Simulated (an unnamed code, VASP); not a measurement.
**MoS2 in two plane-wave programs**

Wanted: the spread between two codes on one cell, functional and k mesh. Of the first pair: The structure shown is the start of the unnamed-code relaxation below; VASP solves that cell, so the two are compared at the walk's first step.

Main program and level: unnamed code; plane waves, with VASP 6.6.1 beside it; PBEsol.

## 1. The starting structure

The cell holds 3 atoms: 1 Mo and 2 S. Cell: a = 3.141 Å, b = 3.259 Å, c = 30.000 Å, α = 90.0°, β = 90.0°, γ = 118.8°. Vacuum lies along c.

## 2. The unnamed code: relaxation, PBEsol

The unnamed code runs on its PAW soft_1 files.

The two programs are compared at the cell with which this relaxation starts, whose forces are those of its first step.

Input file input.yaml:

```yaml
crystal:
  lattice:
    - [3.1406000642, 0.0, 0.0]
    - [-1.5703000321, 2.8558314107, 0.0]
    - [0.0, 0.0, 30.0]
  atoms:
    - { symbol: Mo, position: [0.3346862823, 0.6693725646, 0.3333333333] }
    - { symbol: S, position: [0.6659901922, 0.3319803844, 0.3845656105] }
    - { symbol: S, position: [0.6659901922, 0.3319803844, 0.2821010561] }
  periodic: [true, true, false]
kpoints:
  mp_grid: { grid: [12, 12, 1] }
hamiltonian:
  xc: pbesol
  pseudopotentials: { kind: paw, paw: { folder: soft_1 }, xc_functional: pbe }
scf:
  occupations: { method: fixed }
output:
  forces: true
  stress: true
  eigenvalues: true
relax:
  adjacent_minimum: "off"
  f_tol: 0.001
  max_steps: 60
```

Launch:

```
$ dft run input.yaml --threads 4 --pin off --max-ram 16384MiB --backend cpu --events-out ev --progress --plain --runs-dir out
```

Numbers of over 12 decimals in the logs are rounded to 6 here.

What it wrote:

```text
Warning: output.stress: scf.convergence.dr2_threshold = 1e-9 eV (the default of a walk held to its f_tol) is looser than the 3e-10 eV advised for a printed stress (1e-10 eV for each atom of the cell: 3). What an SCF threshold leaves in a stress goes as its square root, and in the free energy as the threshold itself, and one threshold admits the most on a small cell: [figures from the program's tests cut] Every solve  [...]
Engine: dft, x86_64-unknown-linux-gnu
Pseudopotentials: kind: paw
Pseudopotential: Mo, paw, valence charge 14, recommended cutoff 420 eV (normal), soft_1/Mo.paw
Pseudopotential: S, paw, valence charge 6, recommended cutoff 420 eV (normal), soft_1/S.paw
Functional definition: PBEsol
  exchange = pbesol_x
  correlation = pbesol_c
Crystal: 3 atoms, lattice volume = 269.071 Å³
Basis set: ecut = 420 eV, 5281 PW (Γ), exchange–correlation on 48×48×432 points (8 copies of the dense FFT grid, shifted against one another)
Bands: 17, of which v1, the nominal top of the filled ones, is band 13 counted from 1 (12 counted from 0)
Symmetry: 4 space group operations
Space group: Amm2 (ITA 38), of the structure as read, at distance tolerance 6.5e-5 Å
k-points: 43 of 144 (time reversal used)
Non-local potential: Mo, projectors of the file, l = 0: 3, l = 1: 2, l = 2: 2, l = 3: 1
Non-local potential: S, projectors of the file, l = 0: 2, l = 1: 2, l = 2: 1
PAW form: soft (Blöchl's): semilocal exchange-correlation on the pseudo side does not see the compensation charge
PAW frozen core: Mo, regenerated for the run's functional, and the local potential with it (the file was generated under x = pbe(κ = 0.804, μ = 0.219515), c = pbe(β = 0.066725))
PAW frozen core: S, regenerated for the run's functional, and the local potential with it (the file was generated under x = pbe(κ = 0.804, μ = 0.219515), c = pbe(β = 0.066725))
PAW one-centre angular grid: Mo, 590 points (default); XC on 64 Gauss nodes
PAW one-centre angular grid: S, 110 points (default); XC on 64 Gauss nodes
Initial density: superposition of atomic densities (neutral atoms: chi_scale 0, normalization atom)
Initial wavefunctions: pseudopotential atomic-orbital guess
Functional: x = pbesol(κ = 0.804, μ = 0.123457), c = pbesol(β = 0.046)
SCF iter   1: F=—  HF=-6671.622621 eV  |F-HF|=—  |Δ(HF+E_count)|=         —  Δρ=3.98e-2  dr2=6.58e0  ethr=3.10e-3  ⟨swp⟩=7.7  Hψ=5259  notcnv=0  defer=68
preconditioner: auto → none  [insulator: Δε(μ)=1.547 eV  Ē_g=8.849 eV  n_scr=16 (ndim 8)  ℏωp=9.6 eV  f_vac=0.761  ε∞_Penn≈2.2]
SCF iter   2: F=—  HF=-6673.171331 eV  |F-HF|=—  |Δ(HF+E_count)|=    1.55e0  Δρ=5.71e-2  dr2=2.41e1  ethr=3.10e-3  ⟨swp⟩=5.9  Hψ=3072  notcnv=0  defer=69  recentre
SCF iter   3: F=—  HF=-6670.398149 eV  |F-HF|=—  |Δ(HF+E_count)|=    2.77e0  Δρ=1.97e-2  dr2=1.59e0  ethr=3.10e-3  ⟨swp⟩=5.9  Hψ=2711  notcnv=0  defer=74
SCF iter   4: F=—  HF=-6670.095959 eV  |F-HF|=—  |Δ(HF+E_count)|=   3.02e-1  Δρ=5.06e-3  dr2=3.24e-2  ethr=3.10e-3  ⟨swp⟩=4.1  Hψ=2060  notcnv=0  defer=72
SCF iter   5: F=—  HF=-6670.089745 eV  |F-HF|=—  |Δ(HF+E_count)|=   6.21e-3  Δρ=8.75e-4  dr2=2.84e-3  ethr=1.25e-4  ⟨swp⟩=3.6  Hψ=1740  notcnv=0  defer=86
SCF iter   6: F=—  HF=-6670.089113 eV  |F-HF|=—  |Δ(HF+E_count)|=   6.32e-4  Δρ=1.30e-4  dr2=3.01e-5  ethr=1.09e-5  ⟨swp⟩=4.1  Hψ=1806  notcnv=0  defer=86
SCF iter   7: F=—  HF=-6670.089096 eV  |F-HF|=—  |Δ(HF+E_count)|=   1.75e-5  Δρ=3.28e-5  dr2=1.72e-6  ethr=1.16e-7  ⟨swp⟩=4.0  Hψ=1770  notcnv=0  defer=86
SCF iter   8: F=—  HF=-6670.089096 eV  |F-HF|=—  |Δ(HF+E_count)|=   1.11e-7  Δρ=6.59e-6  dr2=1.08e-7  ethr=6.62e-9  ⟨swp⟩=3.0  Hψ=1471  notcnv=0  defer=86
SCF iter   9: F=-6670.089096 eV  HF=-6670.089096 eV  |F-HF|=3.21e-9  |Δ(HF+E_count)|=   2.37e-9  Δρ=1.22e-6  dr2=5.24e-9  ethr=3.85e-10  ⟨swp⟩=17.8  Hψ=7372  notcnv=0
SCF 1 converged in 9 iterations: F = -6670.089096 eV  dr2 = 5.24e-9
  greatest PAW one-centre occupation: 0.999 electrons in one spin orbital (limit 2), on the Mo atom at site 0 (counted from 0), in its partial waves of l = 0
relax step   1: F+E_penalty+E_count = -6670.08909594 eV  Δ(F+E_penalty+E_count) = +0.000e0 eV  max|allowed force component| = 9.780e-2 eV/Å  Δτ_max = 0.0000 Å  (9 SCF iters, dr2 threshold 1.00e-7 eV, accepted)
[...]
relax step   2: F+E_penalty+E_count = -6670.08950949 eV  Δ(F+E_penalty+E_count) = -4.136e-4 eV  max|allowed force component| = 5.152e-2 eV/Å  Δτ_max = 0.0080 Å  (5 SCF iters, dr2 threshold 5.98e-7 eV, accepted)
[...]
relax step   3: F+E_penalty+E_count = -6670.08964771 eV  Δ(F+E_penalty+E_count) = -1.382e-4 eV  max|allowed force component| = 3.074e-3 eV/Å  Δτ_max = 0.0027 Å  (5 SCF iters, dr2 threshold 1.66e-7 eV, accepted)
[...]
relax step   4: F+E_penalty+E_count = -6670.08964792 eV  Δ(F+E_penalty+E_count) = -2.042e-7 eV  max|allowed force component| = 1.330e-3 eV/Å  Δτ_max = 0.0002 Å  (5 SCF iters, accepted)
[...]
relax step   5: F+E_penalty+E_count = -6670.08964797 eV  Δ(F+E_penalty+E_count) = -5.139e-8 eV  max|allowed force component| = 4.438e-6 eV/Å  Δτ_max = 0.0000 Å  (4 SCF iters, accepted)
SCF converged after 4 iterations
Free energy (F): -6670.089648 eV
Harris-Foulkes:  -6670.089648 eV  (|F-HF|=1.16e-10)
Internal energy: -6670.089648 eV  (E = F + TS)
E sigma→0 (E₀):  -6670.089648 eV
Fermi energy:    -5.854151 eV
--- Per-component energies (eV) ---
  E_band       = -577.848141
  E_kinetic    = 632.346140
  E_local      = -43343.948870  (includes V_loc(G=0)·N_el)
  E_nonlocal   = 219.007094
  E_hartree    = 21239.149803
  E_xc         = -350.885091
  E_vxc        = -383.897593  (∫ρ·V_xc dr)
  E_paw        = -4338.488997  (= ΣΔE_a)
  E_vpaw       = -179.654047  (= ΣTr[D̂ρ^β])
  E_aug_tail   = 0.000043  (compensation charges beyond the density's cutoff)
  E_ewald      = 19272.397032
  E_core_change = 0.333199  (= ΣΔE_core)
  E_smearing   = -0.000000  (= −TS)
  E_closure    = 0.000000  (closes the sum)
  Σ components = -6670.089648   (vs F -6670.089648, Δ=0.00e0)
--- Forces (eV/Å), atoms counted from 1 ---
  atom   1  Mo     0.00000000     0.00000133     0.00000000
  atom   2  S      0.00000000     0.00000005     0.00000444
  atom   3  S      0.00000000     0.00000005    -0.00000444
  max |Σ_I F_I| component: 1.44e-6 eV/Å
--- 2D stress c σ (N/m, compression-positive) ---
       -1.481454       0.000000       0.000000
        0.000000      -6.017558       0.000000
        0.000000       0.000000       0.000000
  P = ½ c Tr σ = -3.7495 N/m
--- Band table (eV; the first three rows and the last of 43) ---
  k-point 0: bands = [... 9 lower, -7.8718, -7.5735, -7.5160, -5.8542, -3.4667, -3.2145, -3.1870, -2.7809]
  k-point 1: bands = [... 9 lower, -8.3694, -7.6519, -7.2208, -5.9430, -3.5533, -3.4552, -3.0226, -2.8913]
  k-point 2: bands = [... 9 lower, -8.1687, -7.9781, -7.0820, -6.2720, -3.7859, -3.5330, -3.1621, -2.6300]
  k-point 42: bands = [... 9 lower, -9.2683, -8.8307, -7.4686, -6.7392, -3.8231, -3.0953, -2.9907, -1.4430]
--- Relaxed structure (5 steps of the walk, 5 accepted, 0 SCFs on fresh bases) ---
  F+E_penalty+E_count = -6670.08964797 eV   max|allowed force component| = 4.438e-6 eV/Å
  cell:  # Å, volume = 269.0707 Å³
    - [3.1406000642, 0.0, 0.0]
    - [-1.5703000321, 2.8558314107, 0.0]
    - [0.0, 0.0, 30.0]
  atoms:
    - { symbol: Mo, position: [0.334947, 0.669895, 0.3333333333] }
    - { symbol: S, position: [0.665860, 0.331719, 0.384391] }
    - { symbol: S, position: [0.665860, 0.331719, 0.282275] }
```

The job ended after 18 s (4 threads of Intel Xeon Platinum 8488C (Sapphire Rapids), shared host; peak memory 0.69 GiB).

## 3. VASP: single point, PBEsol, start cell, pair 1

The same cell, functional and mesh now go to VASP, with its own data sets.

Lines of VASP's logs that name or quote its potential files are left out.

Input file INCAR:

```
SYSTEM = MoS2
PREC = Accurate
ENCUT = 400
EDIFF = 1E-06
NELM = 120
ISMEAR = 0
SIGMA = 0.01
LREAL = .FALSE.
ALGO = Normal
GGA = PS
NBANDS = 19
LASPH = .TRUE.
LORBIT = 11
LWAVE = .FALSE.
LCHARG = .FALSE.
ISIF = 2
LDIPOL = .TRUE.
IDIPOL = 3
DIPOL = 0.5 0.5 0.333
LVHAR = .TRUE.
GGA_COMPAT = .FALSE.
EFERMI = MIDGAP
NELMDL = -8
```

Input file POSCAR:

```
MoS2
1.0
    3.1406000642      0.0000000000      0.0000000000
   -1.5703000321      2.8558314107      0.0000000000
    0.0000000000      0.0000000000     30.0000000000
Mo S
1 2
Direct
    0.3346862481      0.6693724962      0.3333333333
    0.6659901906      0.3319803811      0.3845655999
    0.6659901906      0.3319803811      0.2821010666
```

Input file KPOINTS:

```
Automatic mesh
0
Gamma
12 12 1
0 0 0
```

PAW data sets: Mo_sv and S (PBE family, release 64).

Launch:

```
$ mpirun -np 1 vasp_std
```

What it wrote:

```text
[banner, memory and clock lines left out]
running    1 mpi-ranks, on    1 nodes
 distrk:  each k-point on    1 cores,    1 groups
 distr:  one band on    1 cores,    1 groups

 POSCAR found type information on POSCAR MoS
 POSCAR found :  2 types and       3 ions
|                                                                             |
|               ----> ADVICE to this user running VASP <----                  |
|                                                                             |
|     You enforced a specific xc type in the INCAR file but a different       |
|     [... a line on the potential file left out ...]
|     I HOPE YOU KNOW WHAT YOU ARE DOING!                                     |
|                                                                             |

 LDA part: xc-table for (Slater+PW92), standard interpolation
 POSCAR, INCAR and KPOINTS ok, starting setup
 FFT: planning ... GRIDC
 FFT: planning ... GRID_SOFT
 FFT: planning ... GRID
 WAVECAR not read
 entering main loop
       N       E                     dE             d eps       ncg     rms          rms(c)
DAV:   1     0.131722189733E+03    0.13172E+03   -0.11774E+04  2322   0.838E+02
DAV:   2    -0.126226892811E+02   -0.14434E+03   -0.13980E+03  2295   0.197E+02
DAV:   3    -0.247520920881E+02   -0.12129E+02   -0.12082E+02  2290   0.534E+01
DAV:   4    -0.248976746754E+02   -0.14558E+00   -0.14499E+00  2119   0.655E+00
DAV:   5    -0.249011122911E+02   -0.34376E-02   -0.34370E-02  2198   0.968E-01
DAV:   6    -0.249012264348E+02   -0.11414E-03   -0.11414E-03  2210   0.159E-01
DAV:   7    -0.249012320293E+02   -0.55945E-05   -0.55944E-05  2243   0.312E-02
DAV:   8    -0.249012323141E+02   -0.28481E-06   -0.28476E-06  2145   0.649E-03    0.241E+01
DAV:   9    -0.237513860775E+02    0.11498E+01   -0.11922E+01  1745   0.209E+01    0.866E+00
DAV:  10    -0.235540014881E+02    0.19738E+00   -0.56231E+00  1797   0.135E+01    0.585E+00
DAV:  11    -0.233417773615E+02    0.21222E+00   -0.10990E+00  1869   0.635E+00    0.153E+00
DAV:  12    -0.233426347928E+02   -0.85743E-03   -0.40861E-02  2103   0.122E+00    0.825E-01
DAV:  13    -0.233386244501E+02    0.40103E-02   -0.22632E-02  1865   0.956E-01    0.156E-01
DAV:  14    -0.233383505270E+02    0.27392E-03   -0.76067E-04  1893   0.192E-01    0.613E-02
[...]
DAV:  19    -0.233385737839E+02   -0.80515E-04   -0.76759E-06  2077   0.157E-02    0.570E-03
DAV:  20    -0.233386068042E+02   -0.33020E-04   -0.94852E-07  1706   0.363E-03    0.387E-03
DAV:  21    -0.233386385948E+02   -0.31791E-04   -0.21633E-06  1719   0.708E-03    0.251E-03
DAV:  22    -0.233386502425E+02   -0.11648E-04   -0.39596E-07  1592   0.279E-03    0.846E-04
DAV:  23    -0.233386577050E+02   -0.74626E-05   -0.17570E-07  1429   0.120E-03    0.385E-04
DAV:  24    -0.233386616865E+02   -0.39815E-05   -0.98431E-08  1396   0.106E-03    0.449E-04
DAV:  25    -0.233386639552E+02   -0.22687E-05   -0.44910E-08  1262   0.645E-04    0.247E-04
DAV:  26    -0.233386647356E+02   -0.78035E-06   -0.10918E-08  1117   0.392E-04
   1 F= -.23338665E+02 E0= -.23338665E+02  d E =0.000000E+00
```

[end of part 1 of 2]

[Lines on the potential files, build, host, timing and source positions are cut from VASP's logs without a mark.]

[Logs are printed without paths, hosts, clocks, repeated set-up lines and the standing remarks that a program may print on its own settings, such as how far it seeks lower states.]

[Hosts, paths, dates, database ids (printed as entryN), source tags and the programs' standing remarks are cut or masked in the printed files.]

[VASP runs that did not converge can be left out without a line of their own.]
